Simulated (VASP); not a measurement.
Calculation: PBE GGA, VASP's PBE PAW potentials (set 64) (plane waves; VASP).

The input files of a VASP run:

**KPOINTS**
```
Automatic
0
G
6 6 6
```

File POSCAR:
```
Mg2Si
1
    0.0476996075     3.1799738354     3.1799738354
    3.2276734430     0.0000000000     3.2276734430
    3.1799738354     3.1799738354     0.0476996075
Mg Si
2 1
Direct
  0.2500000000   0.2500000000   0.2500000000
  0.7500000000   0.7500000000   0.7500000000
  1.0000000000   1.0000000000   0.0000000000
```

### INCAR
```
NELM = 100   ! most electronic steps
LWAVE = .FALSE.
LASPH = .TRUE.   ! aspherical one-centre terms
EDIFF = 1E-7
PREC = Accurate
SIGMA = 0.05   ! width (eV)
ISIF = 2
ISMEAR = 0
LREAL = .FALSE.
ALGO = Normal
ENCUT = 480   ! plane-wave cut-off (eV)
SYSTEM = Mg2Si
LCHARG = .FALSE.
GGA = PE   ! PBE
```

POTCAR, in this order: Mg Si (PBE.64 set). Program: vasp_std.

Predict the energy per atom (σ→0).

```json
{
 "energy per atom (σ→0)": "-2.962 eV/atom"
}
```

OSZICAR:
```
...
DAV:   8    -0.888731538650E+01    0.17656E-03   -0.12063E-02   808   0.785E-01    0.225E-01
DAV:   9    -0.888726453360E+01    0.50853E-04   -0.30588E-04  1120   0.114E-01    0.154E-01
DAV:  10    -0.888734667977E+01   -0.82146E-04   -0.24276E-04   872   0.878E-02    0.656E-02
DAV:  11    -0.888734002936E+01    0.66504E-05   -0.12485E-05   928   0.186E-02    0.298E-02
DAV:  12    -0.888733922394E+01    0.80542E-06   -0.73819E-06   872   0.142E-02    0.238E-03
DAV:  13    -0.888733912154E+01    0.10241E-06   -0.19663E-07   992   0.307E-03    0.360E-03
DAV:  14    -0.888733916968E+01   -0.48145E-07   -0.33566E-08   576   0.918E-04
   1 F= -.88873392E+01 E0= -.88872223E+01  d E =-.233770E-03
```

The compound is Mg2Si in the antifluorite structure. This cell was strained or had an atom moved on purpose.
